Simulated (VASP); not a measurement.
# Mesh, vacuum, cutoff and functional for V(111), part 4 of 6

How far does the level below the vacuum of V(111) depend on the numerical settings, and how far on the functional?

VASP 6.6.1, plane waves and PAW; the level of theory is named at each step.

Still holding for the runs below: The magnetic state follows from one typed start and may not be the lowest.

So far. Step 5 (Another mesh, mesh points along a 12, k-mesh 12×12×1): Against the base run its depth below the vacuum changes by +0.00 eV and the energy by -0.2 meV an atom. Step 9 (Another vacuum, vacuum width 24): Against the base run its depth below the vacuum changes by +0.00 eV and the energy by -0.0 meV an atom.

### Step 11. A lower cutoff, ENCUT 210

Level of this step: PBE, spin-polarised from a ferromagnetic start; plane waves and PAW (V) (VASP).

A lower cutoff is cheaper, and the test is whether a potential difference survives it better than the total energy.

File INCAR:

```
SYSTEM = V
PREC = Normal
ENCUT = 210
EDIFF = 1E-06
NELM = 120
ISMEAR = 1
SIGMA = 0.1
LREAL = .FALSE.
ALGO = Normal
GGA = PE
NBANDS = 44
ISPIN = 2
MAGMOM = 2 2 2 2 2 2 2 2 2 2 2
LMAXMIX = 4
LORBIT = 11
LWAVE = .FALSE.
LCHARG = .FALSE.
KPAR = 4
IDIPOL = 3
LDIPOL = .TRUE.
DIPOL = 0.5 0.5 0.5
LVHAR = .TRUE.
LVACPOTAV = .TRUE.
```

File POSCAR:

```
V
1.0
    4.2709249584      0.0000000000      0.0000000000
    2.1354624792      3.6987295116      0.0000000000
    0.0000000000      0.0000000000     26.7179890648
V
11
Direct
    0.6666666667      0.6666666667      0.3368516986
    0.0000000000      0.0000000000      0.3694813589
    0.3333333333      0.3333333333      0.4021110192
    0.6666666667      0.6666666667      0.4347406794
    0.0000000000      0.0000000000      0.4673703397
    0.3333333333      0.3333333333      0.5000000000
    0.6666666667      0.6666666667      0.5326296603
    0.0000000000      0.0000000000      0.5652593206
    0.3333333333      0.3333333333      0.5978889808
    0.6666666667      0.6666666667      0.6305186411
    0.0000000000      0.0000000000      0.6631483014
```

File KPOINTS:

```
Automatic mesh
0
Gamma
9 9 1
0 0 0
```

The projector-augmented-wave data sets are V (PBE family, release 64).

Command:

```
$ mpirun -np 4 vasp_std
```

The log of the run:

```text
[... set-up lines as in an earlier step ...]
 entering main loop
       N       E                     dE             d eps       ncg     rms          rms(c)
DAV:   1     0.282467625621E+03    0.28247E+03   -0.11189E+04  2128   0.562E+02
DAV:   2    -0.663081735812E+02   -0.34878E+03   -0.32529E+03  2124   0.226E+02
DAV:   3    -0.106579084799E+03   -0.40271E+02   -0.37280E+02  3412   0.800E+01
DAV:   4    -0.109272074640E+03   -0.26930E+01   -0.26084E+01  3220   0.295E+01
[...]
DAV:  53    -0.927182657101E+02   -0.45225E-05   -0.58496E-07  1652   0.281E-03    0.181E-03
DAV:  54    -0.927182680618E+02   -0.23517E-05   -0.47053E-07  1560   0.265E-03    0.155E-03
DAV:  55    -0.927182686330E+02   -0.57121E-06   -0.15960E-07  1376   0.198E-03
 [... a notice as in an earlier step ...]

   1 F= -.92718269E+02 E0= -.92718414E+02  d E =0.437195E-03  mag=     4.1586
```

It took 90 s on 4 MPI ranks of AMD EPYC 7R13 (Zen 3), shared host; peak memory 0.89 GiB; 5.9 min of CPU time.

From OUTCAR (step 11):

```text
  Total      -11.2727645    -11.2727645    -11.1857072      0.0000000     -0.0000000      0.0000000
  in kB      -42.7920150    -42.7920150    -42.4615407      0.0000000     -0.0000000      0.0000000
  external PRESSURE =     -42.6818569 kB  Pullay stress =       0.0000000 kB

 POSITION                                       TOTAL-FORCE (eV/Angst)
 -----------------------------------------------------------------------------------
      4.27092      2.46582      9.00000        -0.000000     -0.000000      0.958395
      0.00000      0.00000      9.87180         0.000000      0.000000      0.919106
      2.13546      1.23291     10.74360         0.000000      0.000000     -0.393263
      4.27092      2.46582     11.61540         0.000000      0.000000     -0.386382
      0.00000      0.00000     12.48720        -0.000000     -0.000000     -0.254499
      2.13546      1.23291     13.35899         0.000000      0.000000      0.000000
      4.27092      2.46582     14.23079         0.000000      0.000000      0.254499
      0.00000      0.00000     15.10259         0.000000      0.000000      0.386382
      2.13546      1.23291     15.97439        -0.000000     -0.000000      0.393263
      4.27092      2.46582     16.84619         0.000000     -0.000000     -0.919106
      0.00000      0.00000     17.71799         0.000000      0.000000     -0.958395
 -----------------------------------------------------------------------------------
    total drift:                                0.000000      0.000000      0.000666

  FREE ENERGIE OF THE ION-ELECTRON SYSTEM (eV)
  ---------------------------------------------------
  free  energy   TOTEN  =       -92.7182686330 eV

  energy  without entropy=      -92.7187058276  energy(sigma->0) =      -92.71841436

 magnetization (x)
# of ion       s       p       d       tot
------------------------------------------
    1        0.046   0.049   2.074   2.169
    2        0.008   0.048   0.055   0.111
    3       -0.023  -0.047  -0.618  -0.688
    4        0.004   0.013   0.228   0.245
    5        0.005   0.010   0.062   0.077
    6       -0.003  -0.006  -0.061  -0.071
    7        0.005   0.010   0.062   0.077
    8        0.004   0.013   0.228   0.245
    9       -0.023  -0.047  -0.618  -0.688
   10        0.008   0.048   0.055   0.111
   11        0.046   0.049   2.074   2.169
--------------------------------------------------
tot          0.077   0.141   3.541   3.759

[... 1 part as in an earlier step ...]

[... 2 further parts left out ...]
[key lines of the parts left out:]
E-fermi :  -0.1184
```

Numbers from this step:

- electronic cycles: 55
- free energy (TOTEN): -92.7183 eV
- energy at zero smearing: -92.7184 eV
- Fermi energy: -0.1184 eV
- moment of the cell, from the last line of the log: 4.159 μB
- dipole moment: 0, 0, 9.00e-6 e·Å
- vacuum levels: 3.619, 3.619 eV
- work functions of the upper and lower face: 3.737, 3.737 eV
- highest filled level below the vacuum: 3.737 eV

Against the base run its depth below the vacuum changes by -0.01 eV and the energy by -4.7 meV an atom.

### Step 12. A lower cutoff, ENCUT 280

Edit INCAR of step 11 so:

```diff
@@ -2,3 +2,3 @@
 PREC = Normal
-ENCUT = 210
+ENCUT = 280
 EDIFF = 1E-06
```

POSCAR is that of step 11.

KPOINTS is that of step 11.

Command:

```
$ mpirun -np 4 vasp_std
```

The log of the run:

```text
[... set-up lines as in an earlier step ...]
 entering main loop
       N       E                     dE             d eps       ncg     rms          rms(c)
DAV:   1     0.336069707319E+03    0.33607E+03   -0.12755E+04  2112   0.707E+02
DAV:   2    -0.565801296475E+02   -0.39265E+03   -0.36608E+03  2112   0.242E+02
DAV:   3    -0.105615294333E+03   -0.49035E+02   -0.45158E+02  3448   0.972E+01
DAV:   4    -0.109241843577E+03   -0.36265E+01   -0.35007E+01  3320   0.379E+01
[...]
DAV:  53    -0.926807775559E+02   -0.32091E-05   -0.10323E-06  1828   0.304E-03    0.163E-03
DAV:  54    -0.926807785692E+02   -0.10133E-05   -0.19398E-07  1596   0.267E-03    0.135E-03
DAV:  55    -0.926807792681E+02   -0.69894E-06   -0.15375E-07  1532   0.167E-03
 [... a notice as in an earlier step ...]

   1 F= -.92680779E+02 E0= -.92680918E+02  d E =0.415154E-03  mag=     4.1563
```

It took 2.3 min on 4 MPI ranks; peak memory 1.1 GiB; 9 min of CPU time.

OUTCAR, selected parts (step 12):

```text
  Total      -11.1877126    -11.1877126    -11.1110056      0.0000000      0.0000000      0.0000000
  in kB      -42.4691532    -42.4691532    -42.1779693      0.0000000      0.0000000      0.0000000
  external PRESSURE =     -42.3720919 kB  Pullay stress =       0.0000000 kB

 POSITION                                       TOTAL-FORCE (eV/Angst)
 -----------------------------------------------------------------------------------
      4.27092      2.46582      9.00000        -0.000000      0.000000      0.963110
      0.00000      0.00000      9.87180         0.000000      0.000000      0.921342
      2.13546      1.23291     10.74360        -0.000000      0.000000     -0.392606
      4.27092      2.46582     11.61540        -0.000000      0.000000     -0.388565
      0.00000      0.00000     12.48720        -0.000000     -0.000000     -0.252853
      2.13546      1.23291     13.35899         0.000000      0.000000     -0.000000
      4.27092      2.46582     14.23079         0.000000      0.000000      0.252853
      0.00000      0.00000     15.10259         0.000000      0.000000      0.388565
      2.13546      1.23291     15.97439         0.000000      0.000000      0.392606
      4.27092      2.46582     16.84619        -0.000000     -0.000000     -0.921342
      0.00000      0.00000     17.71799         0.000000     -0.000000     -0.963110
 -----------------------------------------------------------------------------------
    total drift:                               -0.000000     -0.000000     -0.000000

  FREE ENERGIE OF THE ION-ELECTRON SYSTEM (eV)
  ---------------------------------------------------
  free  energy   TOTEN  =       -92.6807792681 eV

  energy  without entropy=      -92.6811944217  energy(sigma->0) =      -92.68091765

 magnetization (x)
# of ion       s       p       d       tot
------------------------------------------
    1        0.046   0.049   2.076   2.171
    2        0.008   0.048   0.054   0.110
    3       -0.023  -0.047  -0.618  -0.688
    4        0.004   0.013   0.228   0.245
    5        0.005   0.010   0.062   0.077
    6       -0.003  -0.006  -0.062  -0.072
    7        0.005   0.010   0.062   0.077
    8        0.004   0.013   0.228   0.245
    9       -0.023  -0.047  -0.618  -0.688
   10        0.008   0.048   0.054   0.110
   11        0.046   0.049   2.076   2.171
--------------------------------------------------
tot          0.077   0.140   3.542   3.759

[... 1 part as in an earlier step ...]

[... 2 further parts left out ...]
[key lines of the parts left out:]
E-fermi :  -0.1190
```

Numbers from this step:

```yaml
free_energy_toten: -92.6808 eV
energy_at_zero_smearing: -92.6809 eV
fermi_energy: -0.119 eV
moment_of_the_cell_from_the_last_line_of_the_log: 4.156 μB
dipole_moment: 0, 0, 0 e·Å
vacuum_levels: 3.625, 3.625 eV
work_functions_of_the_upper_and_lower_face: 3.744, 3.744 eV
highest_filled_level_below_the_vacuum: 3.744 eV
```

Against the base run its depth below the vacuum changes by +0.00 eV and the energy by -1.2 meV an atom.

### Step 13. Another smearing width, SIGMA 0.02

The width trades sharpness at the Fermi level against the mesh needed.

Edit INCAR of step 12 so:

```diff
@@ -2,3 +2,3 @@
 PREC = Normal
-ENCUT = 280
+ENCUT = 350
 EDIFF = 1E-06
@@ -6,3 +6,3 @@
 ISMEAR = 1
-SIGMA = 0.1
+SIGMA = 0.02
 LREAL = .FALSE.
```

POSCAR is that of step 12.

KPOINTS is that of step 12.

Command:

```
$ mpirun -np 4 vasp_std
```

The log of the run:

```text
[... set-up lines as in an earlier step ...]
 entering main loop
       N       E                     dE             d eps       ncg     rms          rms(c)
DAV:   1     0.367830295837E+03    0.36783E+03   -0.14453E+04  2112   0.834E+02
DAV:   2    -0.516257438470E+02   -0.41946E+03   -0.39063E+03  2112   0.245E+02
DAV:   3    -0.104980247062E+03   -0.53355E+02   -0.48990E+02  3336   0.105E+02
DAV:   4    -0.109215721180E+03   -0.42355E+01   -0.40478E+01  3316   0.408E+01
[...]
DAV:  52    -0.926659768867E+02   -0.58070E-04   -0.36550E-06  2312   0.104E-02    0.699E-03
DAV:  53    -0.926659823326E+02   -0.54459E-05   -0.15643E-06  1944   0.662E-03    0.433E-03
DAV:  54    -0.926659831665E+02   -0.83385E-06   -0.87965E-07  1648   0.660E-03
 [... a notice as in an earlier step ...]

   1 F= -.92665983E+02 E0= -.92666227E+02  d E =0.732168E-03  mag=     4.6420
```

Run time: 3.2 min. Hardware: 4 MPI ranks; peak memory 1.4 GiB; 13 min of CPU time.

Parts of OUTCAR (step 13):

```text
  Total      -11.0903334    -11.0903334    -10.7824231      0.0000000     -0.0000000      0.0000000
  in kB      -42.0994968    -42.0994968    -40.9306528      0.0000000     -0.0000000      0.0000000
  external PRESSURE =     -41.7098821 kB  Pullay stress =       0.0000000 kB

 POSITION                                       TOTAL-FORCE (eV/Angst)
 -----------------------------------------------------------------------------------
      4.27092      2.46582      9.00000        -0.000000     -0.000000      0.948887
      0.00000      0.00000      9.87180         0.000000      0.000000      0.916686
      2.13546      1.23291     10.74360         0.000000      0.000000     -0.371772
      4.27092      2.46582     11.61540        -0.000000     -0.000000     -0.431365
      0.00000      0.00000     12.48720         0.000000      0.000000     -0.262501
      2.13546      1.23291     13.35899        -0.000000     -0.000000      0.000000
      4.27092      2.46582     14.23079        -0.000000     -0.000000      0.262501
      0.00000      0.00000     15.10259         0.000000      0.000000      0.431365
      2.13546      1.23291     15.97439        -0.000000     -0.000000      0.371772
      4.27092      2.46582     16.84619        -0.000000     -0.000000     -0.916686
      0.00000      0.00000     17.71799         0.000000      0.000000     -0.948887
 -----------------------------------------------------------------------------------
    total drift:                               -0.000001     -0.000001     -0.000031

  FREE ENERGIE OF THE ION-ELECTRON SYSTEM (eV)
  ---------------------------------------------------
  free  energy   TOTEN  =       -92.6659831665 eV

  energy  without entropy=      -92.6667153341  energy(sigma->0) =      -92.66622722

 magnetization (x)
# of ion       s       p       d       tot
------------------------------------------
    1        0.046   0.051   2.080   2.177
    2        0.009   0.052   0.096   0.158
    3       -0.023  -0.042  -0.601  -0.665
    4        0.005   0.017   0.259   0.280
    5        0.006   0.018   0.123   0.147
    6       -0.002   0.005   0.023   0.026
    7        0.006   0.018   0.123   0.147
    8        0.005   0.017   0.259   0.280
    9       -0.023  -0.042  -0.601  -0.665
   10        0.009   0.052   0.096   0.158
   11        0.046   0.051   2.080   2.177
--------------------------------------------------
tot          0.083   0.198   3.938   4.220

[... 2 parts as in an earlier step ...]

[... 1 further part left out ...]
[key lines of the parts left out:]
E-fermi :  -0.1201
```

This step gave:

* electronic cycles: 54
* free energy (TOTEN): -92.6660 eV
* energy at zero smearing: -92.6662 eV
* Fermi energy: -0.1201 eV
* moment of the cell, from the last line of the log: 4.642 μB
* vacuum levels: 3.636, 3.636 eV
* work functions of the upper and lower face: 3.756, 3.756 eV
* highest filled level below the vacuum: 3.756 eV

Spin moment in the PAW sphere by atom:

| atom | spin moment in the PAW sphere (μB) |
| --- | --- |
| V1 | 2.18 |
| V2 | 0.16 |
| V3 | -0.67 |
| V4 | 0.28 |
| V5 | 0.15 |
| V6 | 0.03 |
| V7 | 0.15 |
| V8 | 0.28 |
| V9 | -0.67 |
| V10 | 0.16 |
| V11 | 2.18 |

Against the base run its depth below the vacuum changes by +0.01 eV and the energy by +0.1 meV an atom.

### Step 14. Another smearing width, SIGMA 0.4

Edit INCAR of step 13 so:

```diff
@@ -6,3 +6,3 @@
 ISMEAR = 1
-SIGMA = 0.02
+SIGMA = 0.4
 LREAL = .FALSE.
```

POSCAR is that of step 13.

KPOINTS is that of step 13.

Command:

```
$ mpirun -np 4 vasp_std
```

The log of the run:

```text
[... set-up lines as in an earlier step ...]
 entering main loop
       N       E                     dE             d eps       ncg     rms          rms(c)
DAV:   1     0.367821577755E+03    0.36782E+03   -0.14453E+04  2112   0.834E+02
DAV:   2    -0.516194362807E+02   -0.41944E+03   -0.39086E+03  2112   0.245E+02
DAV:   3    -0.104992248696E+03   -0.53373E+02   -0.49116E+02  3336   0.105E+02
DAV:   4    -0.109224644649E+03   -0.42324E+01   -0.40444E+01  3316   0.408E+01
[...]
DAV:  48    -0.926390624889E+02   -0.95026E-05   -0.12966E-06  2000   0.427E-03    0.173E-03
DAV:  49    -0.926390646800E+02   -0.21911E-05   -0.65082E-07  1752   0.295E-03    0.110E-03
DAV:  50    -0.926390654146E+02   -0.73462E-06   -0.24003E-07  1572   0.254E-03
 [... a notice as in an earlier step ...]

   1 F= -.92639065E+02 E0= -.92655769E+02  d E =0.501102E-01  mag=     3.8960
```

Elapsed: 2.9 min, on 4 MPI ranks; peak memory 1.5 GiB.

From OUTCAR (step 14):

```text
  Total      -11.2463975    -11.2463975    -10.8525813      0.0000000      0.0000000      0.0000000
  in kB      -42.6919243    -42.6919243    -41.1969772      0.0000000      0.0000000      0.0000000
  external PRESSURE =     -42.1936086 kB  Pullay stress =       0.0000000 kB

 POSITION                                       TOTAL-FORCE (eV/Angst)
 -----------------------------------------------------------------------------------
      4.27092      2.46582      9.00000         0.000000     -0.000000      1.021093
      0.00000      0.00000      9.87180        -0.000000      0.000000      0.882449
      2.13546      1.23291     10.74360        -0.000000      0.000000     -0.424978
      4.27092      2.46582     11.61540        -0.000000      0.000000     -0.417480
      0.00000      0.00000     12.48720        -0.000000      0.000000     -0.310584
      2.13546      1.23291     13.35899         0.000000     -0.000000      0.000000
      4.27092      2.46582     14.23079         0.000000      0.000000      0.310584
      0.00000      0.00000     15.10259         0.000000     -0.000000      0.417480
      2.13546      1.23291     15.97439         0.000000      0.000000      0.424978
      4.27092      2.46582     16.84619         0.000000      0.000000     -0.882449
      0.00000      0.00000     17.71799        -0.000000      0.000000     -1.021093
 -----------------------------------------------------------------------------------
    total drift:                               -0.000001     -0.000001     -0.000032

  FREE ENERGIE OF THE ION-ELECTRON SYSTEM (eV)
  ---------------------------------------------------
  free  energy   TOTEN  =       -92.6390654146 eV

  energy  without entropy=      -92.6891755776  energy(sigma->0) =      -92.65576880

 magnetization (x)
# of ion       s       p       d       tot
------------------------------------------
    1        0.047   0.051   2.088   2.187
    2        0.010   0.050   0.015   0.075
    3       -0.023  -0.049  -0.646  -0.718
    4        0.004   0.009   0.149   0.162
    5        0.005   0.008   0.026   0.039
    6       -0.001  -0.004  -0.021  -0.026
    7        0.005   0.008   0.026   0.039
    8        0.004   0.009   0.149   0.162
    9       -0.023  -0.049  -0.646  -0.718
   10        0.010   0.050   0.015   0.075
   11        0.047   0.051   2.088   2.187
--------------------------------------------------
tot          0.084   0.136   3.242   3.461

[... 2 parts as in an earlier step ...]

[... 1 further part left out ...]
[key lines of the parts left out:]
E-fermi :  -0.0792
```

This step gave:

- electronic cycles: 50
- free energy (TOTEN): -92.6391 eV
- energy at zero smearing: -92.6558 eV
- Fermi energy: -0.0792 eV
- moment of the cell, from the last line of the log: 3.896 μB
- vacuum levels: 3.605, 3.605 eV
- work functions of the upper and lower face: 3.684, 3.684 eV
- highest filled level below the vacuum: 3.684 eV

Against the base run its depth below the vacuum changes by -0.06 eV and the energy by +1.0 meV an atom.

### Step 15. Cost and result by level

Times are for 4 MPI ranks of AMD EPYC 7R13 (Zen 3), shared host. Results by setting:

| no. | run | electronic cycles | cutoff used less the lowest (eV) | free energy (TOTEN) less the lowest (eV) | moment of the cell, from the last line of the log (μB) | highest filled level below the vacuum (eV) | time | memory (GiB) |
| --- | --- | --- | --- | --- | --- | --- | --- | --- |
| 1 | base run | 53 | 140 | 0.05121 | 4.156 | 3.743 | 3 min | 1.5 |
| 2 | series over the cutoff | 55 | 0 | 0 | 4.159 | 3.737 | 90 s | 0.89 |
| 3 | series over the cutoff | 55 | 70 | 0.03749 | 4.156 | 3.744 | 2.3 min | 1.1 |
| 4 | series over the smearing | 54 | 140 | 0.05229 | 4.642 | 3.756 | 3.2 min | 1.4 |
| 5 | series over the smearing | 50 | 140 | 0.07920 | 3.896 | 3.684 | 2.9 min | 1.5 |

(Continued in part 5 of 6.)

[Lines on the potential files, build, host, timing and source positions are cut from VASP's logs without a mark.]

[Logs are printed without paths, hosts, clocks, repeated set-up lines and the standing remarks that a program may print on its own settings, such as how far it seeks lower states.]

[Hosts, paths, dates, database ids (printed as entryN), source tags and the programs' standing remarks are cut or masked in the printed files.]

[In band tables of VASP the shares of atoms and orbitals are scaled to a sum of 1 inside the atoms' spheres.]

[Runs that stopped without an error message from VASP are left out.]
